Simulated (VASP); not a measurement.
OSZICAR of a VASP run on Cu$_{2}$SrAs$_{2}$ (space group I4/mmm):

**OSZICAR**
```
       N       E                     dE             d eps       ncg     rms          rms(c)
DAV:   1     0.309507306697E+03    0.30951E+03   -0.16056E+04  3750   0.163E+03
DAV:   2     0.242414870246E+01   -0.30708E+03   -0.30158E+03  3759   0.367E+02
DAV:   3    -0.259486874210E+02   -0.28373E+02   -0.27780E+02  5491   0.129E+02
DAV:   4    -0.272194313142E+02   -0.12707E+01   -0.12644E+01  6395   0.249E+01
DAV:   5    -0.272511592495E+02   -0.31728E-01   -0.31665E-01  5420   0.314E+00    0.294E+01
DAV:   6    -0.305784263222E+02   -0.33273E+01   -0.13054E+02  5094   0.226E+02    0.182E+01
DAV:   7    -0.233360545745E+02    0.72424E+01   -0.29659E+01  4686   0.114E+02    0.672E+00
DAV:   8    -0.236338405315E+02   -0.29779E+00   -0.80534E+00  6258   0.526E+01    0.590E+00
DAV:   9    -0.233355710036E+02    0.29827E+00   -0.26034E+00  5717   0.335E+01    0.152E+00
DAV:  10    -0.233434832605E+02   -0.79123E-02   -0.15179E-01  5969   0.750E+00    0.101E+00
DAV:  11    -0.233413132974E+02    0.21700E-02   -0.14058E-02  6540   0.201E+00    0.595E-01
DAV:  12    -0.233408562504E+02    0.45705E-03   -0.19929E-03  6147   0.487E-01    0.133E-01
DAV:  13    -0.233406693371E+02    0.18691E-03   -0.47747E-04  6393   0.466E-01    0.304E-02
DAV:  14    -0.233406658586E+02    0.34785E-05   -0.29095E-04  6131   0.306E-01    0.202E-02
DAV:  15    -0.233406634051E+02    0.24535E-05   -0.40954E-05  5808   0.837E-02    0.138E-02
DAV:  16    -0.233406616016E+02    0.18035E-05   -0.85558E-06  4881   0.551E-02    0.785E-03
DAV:  17    -0.233406617368E+02   -0.13523E-06   -0.26560E-06  2928   0.135E-02
   1 F= -.23340662E+02 E0= -.23340452E+02  d E =-.233407E+02
       N       E                     dE             d eps       ncg     rms          rms(c)
DAV:   1    -0.233425313704E+02   -0.18698E-02   -0.56165E-02  5142   0.218E+00    0.264E-01
DAV:   2    -0.233418635794E+02    0.66779E-03   -0.59784E-03  5625   0.178E+00    0.171E-01
DAV:   3    -0.233414593182E+02    0.40426E-03   -0.23673E-03  4947   0.123E+00    0.105E-01
DAV:   4    -0.233412574236E+02    0.20189E-03   -0.49345E-04  6087   0.397E-01    0.301E-02
DAV:   5    -0.233412587719E+02   -0.13483E-05   -0.48341E-05  6130   0.895E-02    0.179E-02
DAV:   6    -0.233412592277E+02   -0.45581E-06   -0.32092E-06  3498   0.200E-02
   2 F= -.23341259E+02 E0= -.23341062E+02  d E =-.597491E-03
       N       E                     dE             d eps       ncg     rms          rms(c)
DAV:   1    -0.233533975112E+02   -0.12139E-01   -0.50781E-01  5071   0.651E+00    0.795E-01
DAV:   2    -0.233474273540E+02    0.59702E-02   -0.55247E-02  5605   0.539E+00    0.514E-01
DAV:   3    -0.233437231233E+02    0.37042E-02   -0.21610E-02  4970   0.372E+00    0.315E-01
DAV:   4    -0.233419066197E+02    0.18165E-02   -0.43998E-03  6119   0.117E+00    0.902E-02
DAV:   5    -0.233419140069E+02   -0.73872E-05   -0.43065E-04  6112   0.276E-01    0.540E-02
DAV:   6    -0.233419163770E+02   -0.23701E-05   -0.36292E-05  6135   0.612E-02    0.155E-02
DAV:   7    -0.233419156145E+02    0.76249E-06   -0.75289E-06  5563   0.588E-02
   3 F= -.23341916E+02 E0= -.23341699E+02  d E =-.125388E-02
       N       E                     dE             d eps       ncg     rms          rms(c)
DAV:   1    -0.233420106774E+02   -0.94300E-04   -0.38741E-03  5130   0.576E-01    0.695E-02
DAV:   2    -0.233419644623E+02    0.46215E-04   -0.43318E-04  5600   0.483E-01    0.453E-02
DAV:   3    -0.233419359264E+02    0.28536E-04   -0.16837E-04  4914   0.328E-01    0.274E-02
DAV:   4    -0.233419218495E+02    0.14077E-04   -0.33430E-05  6054   0.102E-01    0.810E-03
DAV:   5    -0.233419217868E+02    0.62652E-07   -0.26752E-06  3191   0.236E-02
   4 F= -.23341922E+02 E0= -.23341706E+02  d E =-.126005E-02
       N       E                     dE             d eps       ncg     rms          rms(c)
DAV:   1    -0.233454068358E+02   -0.34850E-02   -0.69978E-02  3905   0.464E+00    0.496E-01
DAV:   2    -0.233445034634E+02    0.90337E-03   -0.46347E-02  4485   0.532E+00    0.311E-01
DAV:   3    -0.233421388871E+02    0.23646E-02   -0.13422E-02  4756   0.297E+00    0.107E-01
DAV:   4    -0.233419763174E+02    0.16257E-03   -0.11640E-03  6064   0.253E-01    0.755E-02
DAV:   5    -0.233419613222E+02    0.14995E-04   -0.68212E-05  5991   0.121E-01    0.658E-02
DAV:   6    -0.233419578020E+02    0.35201E-05   -0.11738E-05  5863   0.268E-02    0.312E-02
DAV:   7    -0.233419496066E+02    0.81954E-05   -0.37992E-05  6328   0.129E-01    0.102E-02
DAV:   8    -0.233419501588E+02   -0.55217E-06   -0.69818E-06  3951   0.143E-02
   5 F= -.23341950E+02 E0= -.23341729E+02  d E =-.283720E-04
```

Q: Which electronic solver shows in the log?

A: It is blocked Davidson (ALGO = Normal, or the opening steps of other solvers). The INCAR had ALGO = Normal.

Q: Can the final energy be trusted as converged?

A: Self-consistency was reached. It stopped with EDIFF = 1E-6, NELM = 100, NSW = 60 and EDIFFG = -0.02 after 5 ionic steps (PBEsol GGA, plane waves, VASP's PBE PAW potentials (set 64)).

The structure comes from a computed database's Cu2SrAs2 entry (I4/mmm); how it stands against other phases isn't given here. This run relaxes it. Symmetry was kept, so distortions that lower it aren't found. The start is the result of an earlier pass.
